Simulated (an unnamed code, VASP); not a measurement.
# ZrSe2 (1T-ZrSe2 monolayer): VASP beside the unnamed code, part 2 of 2

One calculation is typed for both programs; each brings its own data sets. How far apart do they land? Of the first pair: The structure shown is the start of the unnamed-code relaxation below; VASP solves that cell, so the two are compared at the walk's first step.

VASP 6.6.1 and the unnamed code.

So far: The starting structure; the unnamed code: relaxation, PBE with D3(BJ); VASP: single point, PBE with D3(BJ), start cell, pair 1.

## 3. VASP: single point, PBE with D3(BJ), start cell, pair 1 (continued)

Level of this step: PBE with D3(BJ); plane waves and PAW (Se, Zr_sv) (VASP).

Numbers of over 12 decimals in the logs are rounded to 6 here.

From OUTCAR (step 3):

```text
ion  position               nearest neighbor table
   1  0.667  0.333  0.454-   3 2.79   3 2.80   3 2.80
   2  0.333  0.667  0.546-   3 2.79   3 2.80   3 2.80
   3  0.000  0.000  0.500-   2 2.79   1 2.79   1 2.80   2 2.80   1 2.80   2 2.80

  LATTYP: Found a hexagonal cell.
 ALAT       =     3.8000000000
 C/A-ratio  =     9.9903542105

 Subroutine GETGRP returns: Found 12 space group operations
 (whereof 12 operations were pure point group operations)

The static configuration has the point symmetry D_3d.

 Found     19 irreducible k-points:

   k-points           NKPTS =     19   k-points in BZ     NKDIM =     19   number of bands    NBANDS=     18

   dimension x,y,z NGX =    28 NGY =   28 NGZ =  250
   dimension x,y,z NGXF=    56 NGYF=   56 NGZF=  500

   ENCUT  =  400.0 eV  29.40 Ry    5.42 a.u.   6.20  6.20 61.91*2*pi/ulx,y,z

   NELECT =      24.0000    total number of electrons

 k-points in reciprocal lattice and weights: Automatic mesh
   0.00000000  0.00000000  0.00000000       0.007
   0.08333333  0.00000000  0.00000000       0.042
   0.16666667  0.00000000  0.00000000       0.042
   0.25000000  0.00000000  0.00000000       0.042
   0.33333333  0.00000000  0.00000000       0.042
   0.41666667  0.00000000  0.00000000       0.042
   0.50000000  0.00000000  0.00000000       0.021
   0.08333333  0.08333333  0.00000000       0.042
   0.16666667  0.08333333  0.00000000       0.083
[...]
0.33333333  0.25000000  0.00000000       0.083
   0.33333333  0.33333333  0.00000000       0.014

 dipolmoment           0.000000      0.000000     -0.000000 electrons x Angstroem

 average (electrostatic) potential at core
       1 -61.5301       2 -61.5301       3 -88.6969

 E-fermi :  -3.8193

 k-point     1 :       0.0000    0.0000    0.0000
  band No.  band energies     occupation
    ...
      8      -5.9349      2.00000
      9      -5.9349      2.00000
     10      -5.2612      2.00000
     11      -3.8607      1.39186
     12      -3.8607      1.39185
     13      -2.8228      0.00000
     14      -2.8228      0.00000
     15      -2.6850      0.00000
     16      -0.1175      0.00000
     17      -0.1175      0.00000
    ...

 k-point     2 :       0.0833    0.0000    0.0000
  band No.  band energies     occupation
    ...
      8      -6.2111      2.00000
      9      -5.9106      2.00000
     10      -5.0494      2.00000
     11      -4.4266      1.99999
     12      -4.0877      1.99073
     13      -2.8333      0.00000
     14      -2.5876      0.00000
     15      -2.4718      0.00000
     16      -0.4339      0.00000
     17      -0.1405      0.00000
    ...

 k-point     3 :       0.1667    0.0000    0.0000
  band No.  band energies     occupation
    ...
      8      -6.6212      2.00000
      9      -5.8628      2.00000
     10      -5.4141      2.00000
     11      -4.8703      2.00000
     12      -4.4540      1.99999
     13      -3.0113      0.00000
     14      -2.1994      0.00000
     15      -2.1393      0.00000
     16      -0.7583      0.00000
     17      -0.1561      0.00000
    ...

 Edisp (eV)   -0.77477

  Total      -2.88678    -2.88678    -4.91201     0.00000     0.00000     0.00000
  in kB      -9.74229    -9.74230   -16.57706     0.00000     0.00000     0.00000
  external pressure =      -12.02 kB  Pullay stress =        0.00 kB

  energy-cutoff  :      400.00
  volume of cell :      474.75
      direct lattice vectors                 reciprocal lattice vectors
     3.800000000  0.000000000  0.000000000     0.263157895  0.151934260  0.000000000
    -1.900000000  3.290897000  0.000000000     0.000000000  0.303868520  0.000000000
     0.000000000  0.000000000 37.963346000     0.000000000  0.000000000  0.026341198

 POSITION                                       TOTAL-FORCE (eV/Angst)
 -----------------------------------------------------------------------------------
      1.90000      1.09697     17.25000        -0.000000     -0.000000      1.406715
      0.00000      2.19393     20.71335         0.000000      0.000000     -1.406715
      0.00000      0.00000     18.98167         0.000000      0.000000      0.000000
 -----------------------------------------------------------------------------------
    total drift:                               -0.000000      0.000000     -0.000000

  FREE ENERGIE OF THE ION-ELECTRON SYSTEM (eV)
  ---------------------------------------------------
  free  energy   TOTEN  =       -20.1671493965 eV

  energy  without entropy=      -20.1645836575  energy(sigma->0) =      -20.16586653

 vacuum level on the upper side and lower side of the slab         1.603         1.603

 total charge
# of ion       s       p       d       tot
------------------------------------------
    1        1.467   2.336   0.022   3.825
    2        1.467   2.336   0.022   3.825
    3        2.158   5.992   1.372   9.522
--------------------------------------------------
tot          5.091  10.664   1.417  17.172

[... 3 further parts left out ...]
```

The gap is read on the k-mesh alone, so it is an upper bound where the band edges lie off the mesh.

## 4. Differences

Known differences besides the potentials themselves: the unnamed code cuts the interaction across the vacuum, VASP repeats the sheet with a dipole correction (LDIPOL); the data sets hold 44 valence electrons in the unnamed code (on its default PAW (the set named soft_2) files) and 24 in VASP; the cutoff is 420 eV in the unnamed code and 400 eV in VASP. Total energies have different zeros and are not compared.

Forces (eV/Å; atoms numbered as in POSCAR):

```
atom       unnamed x, y, z          VASP x, y, z
 Se1   0.000, 0.000, 1.419   0.000, 0.000, 1.407
 Se2  0.000, 0.000, -1.419  0.000, 0.000, -1.407
 Zr3   0.000, 0.000, 0.000   0.000, 0.000, 0.000
```

The forces differ by 5.9 meV/Å r.m.s., which is 0.9 % of the r.m.s. force of 0.663 eV/Å (both taken over all components). Where the cell holds vacuum, a pressure given here is an average over it and none of the material.

## 5. The unnamed code: relaxation, PBE with D3(BJ)

This run makes the geometry at which the two programs are then compared.

The structure compared here is the end of the unnamed-code relaxation.

This is the run of step 2 again, met here at its other cell.

## 6. VASP: single point, PBE with D3(BJ), relaxed cell, pair 2

The same cell, functional, mesh and smearing now go to VASP, with its own data sets.

INCAR reads:

```
SYSTEM = ZrSe2
PREC = Accurate
ENCUT = 400
EDIFF = 1E-06
NELM = 120
ISMEAR = -1
SIGMA = 0.05
LREAL = .FALSE.
ALGO = Normal
GGA = PE
IVDW = 12
NBANDS = 18
LASPH = .TRUE.
LORBIT = 11
LWAVE = .FALSE.
LCHARG = .FALSE.
ISIF = 2
LDIPOL = .TRUE.
IDIPOL = 3
DIPOL = 0.5 0.5 0.5
LVHAR = .TRUE.
GGA_COMPAT = .FALSE.
EFERMI = MIDGAP
NELMDL = -8
```

POSCAR reads:

```
ZrSe2
1.0
    3.7546306070      0.0000000000      0.0000000000
   -1.8773153035      3.2516054875      0.0000000000
    0.0000000000      0.0000000000     37.9633461679
Se Zr
2 1
Direct
    0.6666666667      0.3333333333      0.4580161714
    0.3333333333      0.6666666667      0.5419838286
    0.0000000000      0.0000000000      0.5000000000
```

KPOINTS reads:

```
Automatic mesh
0
Gamma
12 12 1
0 0 0
```

PAW data sets: Se and Zr_sv (PBE family, release 64).

Command:

```console
mpirun -np 1 vasp_std
```

What it wrote:

```text
[... set-up lines as in an earlier step ...]
 entering main loop
       N       E                     dE             d eps       ncg     rms          rms(c)
DAV:   1     0.166447403314E+03    0.16645E+03   -0.84704E+03   868   0.757E+02
DAV:   2    -0.398288183173E-01   -0.16649E+03   -0.16075E+03   994   0.189E+02
DAV:   3    -0.202268755258E+02   -0.20187E+02   -0.20145E+02  1182   0.659E+01
DAV:   4    -0.211864544396E+02   -0.95958E+00   -0.95761E+00  1078   0.108E+01
[...]
DAV:  23    -0.195846592777E+02   -0.46586E-05   -0.11770E-07   664   0.862E-04    0.130E-04
DAV:  24    -0.195846604273E+02   -0.11496E-05   -0.19402E-08   638   0.397E-04    0.141E-04
DAV:  25    -0.195846610436E+02   -0.61630E-06   -0.58194E-09   538   0.251E-04
   1 F= -.20403193E+02 E0= -.20402936E+02  d E =-.514125E-03
```

OUTCAR, selected parts (step 6):

```text
 Edisp (eV)   -0.81853

  Total       0.00650     0.00650     0.01846     0.00000     0.00000    -0.00000
  in kB       0.02247     0.02247     0.06381     0.00000     0.00000    -0.00000
  external pressure =        0.04 kB  Pullay stress =        0.00 kB

 POSITION                                       TOTAL-FORCE (eV/Angst)
 -----------------------------------------------------------------------------------
      1.87732      1.08387     17.38783        -0.000000     -0.000000     -0.019698
     -0.00000      2.16774     20.57552         0.000000      0.000000      0.019698
      0.00000      0.00000     18.98167        -0.000000      0.000000      0.000000
 -----------------------------------------------------------------------------------
    total drift:                                0.000000      0.000000     -0.000000

  FREE ENERGIE OF THE ION-ELECTRON SYSTEM (eV)
  ---------------------------------------------------
  free  energy   TOTEN  =       -20.4031927132 eV

  energy  without entropy=      -20.4026785879  energy(sigma->0) =      -20.40293565

[... 1 part as in an earlier step ...]

[... 2 further parts left out ...]
[key lines of the parts left out:]
E-fermi :  -3.7276
```

## 7. Comparison

What differs besides the data sets and the points named for the pairs above, as far as they apply: the data sets hold 44 valence electrons in the unnamed code (on its default PAW (the set named soft_2) files) and 24 in VASP. Total energies have different zeros and are not compared.

Compared:

```
              quantity  unnamed  VASP  difference
gap on the k mesh (eV)   0.380  0.379      +0.001
```

The largest component of a force difference here is 19 meV/Å. A gap on the mesh is an upper bound, since the band edges may lie between its points. Where the cell holds vacuum, a pressure given here is an average over it and none of the material.

## 8. Outcome

```
r.m.s. force difference (single point, PBE with D3(BJ), start cell, pair 1)           : 0.88 % of the r.m.s. force
difference in gap on the k mesh (single point, PBE with D3(BJ), relaxed cell, pair 2) : 0.0010 eV
r.m.s. force difference (single point, PBE with D3(BJ), relaxed cell, pair 2)         : 9.0 meV/Å
```

In words: The r.m.s. force difference is 9.0 meV/Å (single point, PBE with D3(BJ), relaxed cell, pair 2), within the 12 meV/Å picked in this series as the mark of a large difference. The data sets hold unlike numbers of valence electrons (44 in the unnamed code and 24 in VASP), so part of the differences may come from the potentials. How closely two codes agree says nothing of how well the functional describes the real material.

[Lines on the potential files, build, host, timing and source positions are cut from VASP's logs without a mark.]

[Logs are printed without paths, hosts, clocks, repeated set-up lines and the standing remarks that a program may print on its own settings, such as how far it seeks lower states.]

[Hosts, paths, dates, database ids (printed as entryN), source tags and the programs' standing remarks are cut or masked in the printed files.]

[VASP runs that did not converge can be left out without a line of their own.]
